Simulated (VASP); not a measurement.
# Th4N6O (a cell with a defect) in VASP: single point with PBE

Aim: the single point of Th4N6O (a cell with a defect) with PBE.

All numbers are computed with VASP 6.6.1; they aren't measurements. Logs are shortened: lines on timing, memory, paths and dates and some standing lists are left out, and cuts for length are marked.

### Step 1. The cell of the first run

The cell holds a defect, 11 atoms: a = 3.915 Å, b = 6.149 Å, c = 6.780 Å, α = 90.00°, β = 90.00°, γ = 90.00°.

### Step 2. Single point, PBE

File INCAR:

```
SYSTEM = Th4N6O
PREC     = Accurate       ! precision mode
ENCUT    = 520            ! plane-wave cutoff, eV
EDIFF    = 1E-6           ! SCF threshold, eV
ISMEAR   = 0              ! smearing method
SIGMA    = 0.15           ! smearing width, eV
LREAL    = .False.        ! projectors in reciprocal space
LASPH    = .True.         ! aspherical terms in the spheres
NELM     = 200            ! most SCF steps
ALGO     = Normal         ! electronic algorithm
ISIF     = 2              ! what is computed and relaxed
LWAVE    = .False.        ! write WAVECAR
LCHARG   = .False.        ! write CHGCAR
GGA      = PE             ! functional
NBANDS   = 53             ! bands
GGA_COMPAT= .False.      
LMAXMIX  = 6              ! l up to which the mixer works
```

File KPOINTS:

```
regular mesh
0
Gamma
  8 6 6
  0 0 0
```

File POSCAR:

```
Th4N6O
1.0
    1.9573098515      3.3901601088      0.0000000000
    0.0000000000      0.0000000000      6.1490738084
    5.8719295542     -3.3901601090      0.0000000000
Th N O
4 6 1
Direct
    0.5000000000      0.2491662806      0.8333333333
    0.0000000000      0.2491662806      0.3333333333
    0.5000000000      0.7508337194      0.1666666667
    1.0000000000      0.7508337194      0.6666666667
    0.5000000000      0.0000000000      0.5000000000
    0.0000000000      0.0000000000      0.0000000000
    0.5000000000      0.6414499671      0.8333333333
    0.0000000000      0.6414499671      0.3333333333
    0.5000000000      0.3585500329      0.1666666667
    1.0000000000      0.3585500329      0.6666666667
    0.0000000000      0.4999534422      0.0000000000
```

Potentials or basis: VASP PAW PBE potentials, release 64 (Th, N, O).

Command:

```
$ cat potpaw_PBE.64/Th/POTCAR potpaw_PBE.64/N/POTCAR potpaw_PBE.64/O/POTCAR > POTCAR
$ mpirun -np 1 vasp_std > vasp.out
```

OUTCAR:

```text
SYSTEM = Th4N6O
   PREC = Accurate
   ENCUT = 520
   EDIFF = 1E-6
   ISMEAR = 0
   LREAL = .False.
   LASPH = .True.
   NELM = 200
   ISIF = 2
   GGA = PE

 ion  position               nearest neighbor table
   1  0.500  0.249  0.833-  10 2.36  10 2.36   9 2.36   7 2.41   5 2.73   6 2.73   6 2.73  11 2.74
                            11 2.74   4 3.81   4 3.81   3 3.81
   2  0.000  0.249  0.333-   9 2.36   9 2.36  10 2.36   8 2.41   6 2.73   5 2.73   5 2.73  11 2.74
                             3 3.81   3 3.81   4 3.81
   3  0.500  0.751  0.167-   8 2.36   8 2.36   7 2.36   9 2.41   5 2.73   6 2.73   6 2.73  11 2.74
                            11 2.74   2 3.81   2 3.81   1 3.81
   4  0.000  0.751  0.667-   7 2.36   7 2.36   8 2.36  10 2.41   6 2.73   5 2.73   5 2.73  11 2.74
                             1 3.81   1 3.81   2 3.81
   5  0.500  0.000  0.500-   1 2.73   3 2.73   4 2.73   2 2.73   2 2.73   4 2.73
   6  0.000  0.000  0.000-   2 2.73   4 2.73   3 2.73   1 2.73   1 2.73   3 2.73
   7  0.500  0.641  0.833-   4 2.36   4 2.36   3 2.36   1 2.41
   8  0.000  0.641  0.333-   3 2.36   3 2.36   4 2.36   2 2.41
   9  0.500  0.359  0.167-   2 2.36   2 2.36   1 2.36   3 2.41
  10  0.000  0.359  0.667-   1 2.36   1 2.36   2 2.36   4 2.41
  11  0.000  0.500  0.000-   2 2.74   1 2.74   1 2.74   4 2.74   3 2.74   3 2.74

  LATTYP: Found a simple orthorhombic cell.
 ALAT       =     3.9146197029
 B/A-ratio  =     1.5707972358
 C/A-ratio  =     1.7320508076

  Lattice vectors:

 A1 = (   1.9573098515,   3.3901601088,   0.0000000000)
 A2 = (   0.0000000000,   0.0000000000,   6.1490738084)
 A3 = (   5.8719295542,  -3.3901601090,   0.0000000000)

Analysis of symmetry for initial positions (statically):
=====================================================================
 Subroutine PRICEL returns:
 Original cell was already a primitive cell.

 Routine SETGRP: Setting up the symmetry group for a
 simple orthorhombic supercell.

 Subroutine GETGRP returns: Found  2 space group operations
 (whereof  2 operations were pure point group operations)
 out of a pool of  8 trial point group operations.

The static configuration has the point symmetry C_1h.

Analysis of symmetry for dynamics (positions and initial velocities):
=====================================================================
 Subroutine PRICEL returns:
 Original cell was already a primitive cell.

 Routine SETGRP: Setting up the symmetry group for a
 simple orthorhombic supercell.

 Subroutine GETGRP returns: Found  2 space group operations
 (whereof  2 operations were pure point group operations)
 out of a pool of  8 trial point group operations.

The dynamic configuration has the point symmetry C_1h.

 Subroutine INISYM returns: Found  2 space group operations
 (whereof  2 operations are pure point group operations),
 and found     1 'primitive' translations

----------------------------------------------------------------------------------------

                                     Primitive cell

  volume of cell :     163.2110

  direct lattice vectors                    reciprocal lattice vectors
     1.957309852  3.390160109  0.000000000     0.127726328  0.221228489  0.000000000
     0.000000000  0.000000000  6.149073808     0.000000000  0.000000000  0.162626118
     5.871929554 -3.390160109  0.000000000     0.127726328 -0.073742830  0.000000000

  length of vectors
     3.914619703  6.149073808  6.780320218     0.255452656  0.162626118  0.147485660

  position of ions in fractional coordinates (direct lattice)
     0.500000000  0.249166281  0.833333333
     0.000000000  0.249166281  0.333333333
     0.500000000  0.750833719  0.166666667
     0.000000000  0.750833719  0.666666667
     0.500000000  0.000000000  0.500000000
     0.000000000  0.000000000  0.000000000
     0.500000000  0.641449967  0.833333333
     0.000000000  0.641449967  0.333333333
     0.500000000  0.358550033  0.166666667
     0.000000000  0.358550033  0.666666667
     0.000000000  0.499953442  0.000000000

  ion indices of the primitive-cell ions
   primitive index   ion index
                 1           1
                 2           2
                 3           3
                 4           4
                 5           5
                 6           6
                 7           7
                 8           8
                 9           9
                10          10
                11          11

----------------------------------------------------------------------------------------

 KPOINTS: regular mesh

Automatic generation of k-mesh.
 Grid dimensions read from file:
 generate k-points for:    8    6    6

 Generating k-lattice:

  Cartesian coordinates                     Fractional coordinates (reciprocal lattice)
     0.015965791  0.027653561  0.000000000     0.125000000  0.000000000  0.000000000
     0.000000000  0.000000000  0.027104353     0.000000000  0.166666667  0.000000000
     0.021287721 -0.012290472  0.000000000    -0.000000000  0.000000000  0.166666667

  Length of vectors
     0.031931582  0.027104353  0.024580943

  Shift w.r.t. Gamma in fractional coordinates (k-lattice)
     0.000000000  0.000000000  0.000000000

 Subroutine IBZKPT returns following result:
 ===========================================

 Found    100 irreducible k-points:

 Following reciprocal coordinates:
            Coordinates               Weight
  0.000000  0.000000  0.000000      1.000000
  0.125000  0.000000 -0.000000      2.000000
  0.250000  0.000000 -0.000000      2.000000
  0.375000  0.000000  0.000000      2.000000
  0.500000  0.000000 -0.000000      1.000000
  0.000000  0.166667  0.000000      2.000000
[... 16 lines left out ...]
  0.250000  0.000000  0.166667      4.000000
  0.375000  0.000000  0.166667      4.000000
 [... further k-points ...]
   k-points           NKPTS =    100   k-points in BZ     NKDIM =    100   number of bands    NBANDS=     53
   number of dos      NEDOS =    301   number of ions     NIONS =     11
   total plane-waves  NPLWV =  72000
   dimension x,y,z NGX =    30 NGY =   48 NGZ =   50
   dimension x,y,z NGXF=    60 NGYF=   96 NGZF=  100
   ions per type =               4   6   1
   NGX,Y,Z   is equivalent  to a cutoff of  12.74, 12.98, 12.26 a.u.
   NGXF,Y,Z  is equivalent  to a cutoff of  25.48, 25.95, 24.52 a.u.
 SYSTEM =  Th4N6O
   PREC   = accura    normal or accurate (medium, high low for compatibility)
   ISTART =      0    job   : 0-new  1-cont  2-samecut
   ICHARG =      2    charge: 1-file 2-atom 10-const
   ISPIN  =      1    spin polarized calculation?
   LNONCOLLINEAR =      F non collinear calculations
   LSORBIT =      F    spin-orbit coupling
   LASPH  =      T    aspherical Exc in radial PAW
   ENCUT  =  520.0 eV  38.22 Ry    6.18 a.u.   7.28 11.43 12.61*2*pi/ulx,y,z
   NELM   =    200;   NELMIN=  2; NELMDL= -5     # of ELM steps
   EDIFF  = 0.1E-05   stopping-criterion for ELM
   LREAL  =      F    real-space projection
   EDIFFG = 0.1E-04   stopping-criterion for IOM
   NSW    =      0    number of steps for IOM
   IBRION =     -1    ionic relax: 0-MD 1-quasi-New 2-CG
   NFREE  =      0    steps in history (QN), initial steepest desc. (CG)
   ISIF   =      2    stress and relaxation
   ISYM   =      2    0-nonsym 1-usesym 2-fastsym
   POTIM  = 0.5000    time-step for ionic-motion
   TEBEG  =    0.0;   TEEND  =   0.0 temperature during run
   PSTRESS=    0.0 pullay stress
   NELECT =      84.0000    total number of electrons
   NUPDOWN=      -1.0000    fix difference up-down
   EMIN   =  10.00;   EMAX   =-10.00  energy-range for DOS
   EFERMI =   0.00;   METHOD = LEGACY
   ISMEAR =     0;   SIGMA  =   0.15  broadening in eV -4-tet -1-fermi 0-gaus
   EFERMI_NEDOS =   21; number of points for ismear=-14 and -15
   IALGO  =     38    algorithm
   IMIX   =      4    mixing-type and parameters
     AMIX     =   0.40;   BMIX     =  1.00
     AMIX_MAG =   1.60;   BMIX_MAG =  1.00
  volume/ion in A,a.u.               =      14.84       100.13
  Fermi-wavevector in a.u.,A,eV,Ry     =   1.311952  2.479231 23.418610  1.721219
  Thomas-Fermi vector in A             =   2.442378
   LORBIT       =      0    0 simple, 1 ext, 2 COOP (PROOUT), +10 PAW based schemes
   GGA     = PE    functional components
   LHFCALC =     F    Hartree Fock is set to
   AEXX    =    0.0000 exact exchange contribution
   IVDW    =     0    specifies the selected vdW correction
   LEPSILON=     F    determine dielectric tensor
   LRPA    =     F    only Hartree local field effects (RPA)
 non-spin polarized calculation
 Gauss-broadening in eV      SIGMA  =   0.15
  energy-cutoff  :      520.00
  volume of cell :      163.21
 maximum number of plane-waves:      4441
 NGX is ok and might be reduce to    30
   NGX = 15   NGY = 23   NGZ = 25

 number of electron      83.9999991 magnetization

 Free energy of the ion-electron system (eV)
  ---------------------------------------------------
  ext. energy  EPLUGINS =         0.00000000
  ---------------------------------------------------
  free energy    TOTEN  =       -97.19466894 eV

  energy without entropy =      -97.07753011  energy(sigma->0) =      -97.13609953

 E-fermi :   6.4258     XC(G=0): -11.5294

 val. band max:        6.4250114963   @ k =   0.5000   0.3333  -0.0000
 cond. band min:       6.4278983881   @ k =   0.2500   0.3333   0.1667
 fundamental gap:      0.0028868918
 Fermi energy:         6.4258165338

 k-point     1 :       0.0000    0.0000    0.0000
  band No.  band energies     occupation
      1     -31.1355      2.00000
      2     -31.0583      2.00000
      3     -30.9102      2.00000
      4     -30.8962      2.00000
      5     -12.2600      2.00000
      6     -11.0678      2.00000
[... 45 lines left out ...]
     52      10.9069      0.00000
     53      10.9197      0.00000

 k-point     2 :       0.1250    0.0000   -0.0000
  band No.  band energies     occupation
      1     -31.1262      2.00000
      2     -31.0532      2.00000
      3     -30.9091      2.00000
      4     -30.8912      2.00000
      5     -12.2038      2.00000
      6     -11.0084      2.00000
[... 1224 lines left out ...]
 k-point    24 :       0.3750    0.0000    0.1667
  band No.  band energies     occupation
      1     -31.0774      2.00000
      2     -31.0292      2.00000
      3     -30.9075      2.00000
      4     -30.8667      2.00000
      5     -12.0161      2.00000
      6     -10.9379      2.00000
[... 45 lines left out ...]
     52      10.8154      0.00000
     53      10.9301      0.00000

 [... further k-points ...]
[... 5 lines left out ...]
  --------------------------------------------------------------------------------------
  -------------------------------------------------------------------------------------
  Total        3.0831877      4.0762061      1.2825826      0.8599792      0.0854302     -0.1479692
  in kB       30.2664204     40.0144850     12.5906004      8.4420716      0.8386338     -1.4525545
  external PRESSURE =      27.6238353 kB  Pullay stress =       0.0000000 kB

 VOLUME and BASIS-vectors are now :
 -----------------------------------------------------------------------------
  energy-cutoff  :      520.00
  volume of cell :      163.21
      direct lattice vectors                 reciprocal lattice vectors
     1.957309852  3.390160109  0.000000000     0.127726328  0.221228489  0.000000000
     0.000000000  0.000000000  6.149073808     0.000000000  0.000000000  0.162626118
     5.871929554 -3.390160109  0.000000000     0.127726328 -0.073742830  0.000000000

 POSITION                                       TOTAL-FORCE (eV/Angst)
 -----------------------------------------------------------------------------------
      5.87193     -1.13005      1.53214         0.722870     -0.417349      0.525793
      1.95731     -1.13005      1.53214        -0.628952      0.363125      0.310874
      1.95731      1.13005      4.61693        -0.723845      0.417912     -0.525151
      3.91462     -2.26011      4.61693         0.630272     -0.363888     -0.311821
      3.91462     -0.00000      0.00000        -0.000103      0.000060      0.000304
      0.00000      0.00000      0.00000         0.000040     -0.000023     -0.000328
      5.87193     -1.13005      3.94432        -1.076659      0.621609      0.676145
      1.95731     -1.13005      3.94432         1.206758     -0.696722      0.225614
      1.95731      1.13005      2.20475         1.076710     -0.621639     -0.675971
      3.91462     -2.26011      2.20475        -1.207174      0.696962     -0.225745
      0.00000      0.00000      3.07425         0.000082     -0.000047      0.000287
 -----------------------------------------------------------------------------------
    total drift:                               -0.000243      0.000140     -0.000201

  FREE ENERGIE OF THE ION-ELECTRON SYSTEM (eV)
  ---------------------------------------------------
  free  energy   TOTEN  =       -97.1946689402 eV

  energy  without entropy=      -97.0775301113  energy(sigma->0) =      -97.13609953
```

Run time: 43 min. Hardware: 1 thread of Intel Xeon 8259CL, shared host; peak memory 0.78 GiB.

Results:

* Free energy: -97.1947 eV
* Pressure: 2.8 GPa
* Largest force: 1.415 eV/Å
* Band gap on the k mesh: zero (bands 42 and 43 overlap by 0.41 eV)

Forces in eV/Å, atoms in the order of the input:
```
Th   0.723 -0.417  0.526
Th  -0.629  0.363  0.311
Th  -0.724  0.418 -0.525
Th   0.630 -0.364 -0.312
N    0.000  0.000  0.000
N    0.000  0.000  0.000
N   -1.077  0.622  0.676
N    1.207 -0.697  0.226
N    1.077 -0.622 -0.676
N   -1.207  0.697 -0.226
O    0.000  0.000  0.000
```

Stress tensor (GPa, compression positive):
```
 3.03  0.84 -0.15
 0.84  4.00  0.08
-0.15  0.08  1.26
```

Levels at points of the mesh, in eV from the Fermi level:
```tsv
k point	band 38	band 39	band 40	band 41	band 42	band 43	band 44	band 45	band 46	band 47
(0.00, 0.00, 0.00)	-0.79	-0.77	-0.59	-0.47	0.20	0.41	0.55	2.27	2.94	3.01
(0.50, 0.00, 0.00)	-0.83	-0.83	-0.70	-0.31	-0.21	-0.21	0.47	2.65	3.18	3.21
(0.00, 0.50, 0.00)	-0.85	-0.65	-0.62	-0.45	-0.12	0.04	0.08	3.01	3.20	3.30
(0.50, 0.50, 0.00)	-0.67	-0.44	-0.37	0.02	0.08	0.09	0.17	3.27	3.28	3.44
(0.00, 0.00, 0.50)	-1.13	-1.03	-0.74	-0.50	-0.43	-0.05	0.43	2.61	2.93	3.27
(0.50, 0.00, 0.50)	-0.74	-0.66	-0.64	-0.51	-0.42	0.05	0.08	2.25	2.40	3.28
(0.00, 0.50, 0.50)	-1.15	-0.89	-0.57	-0.09	-0.08	0.26	0.39	3.05	3.10	3.49
(0.50, 0.50, 0.50)	-0.68	-0.48	-0.46	-0.11	-0.07	0.06	0.10	2.93	3.22	3.29
```

Caveat: spin-orbit coupling is left out, which moves the levels of the heavy elements.
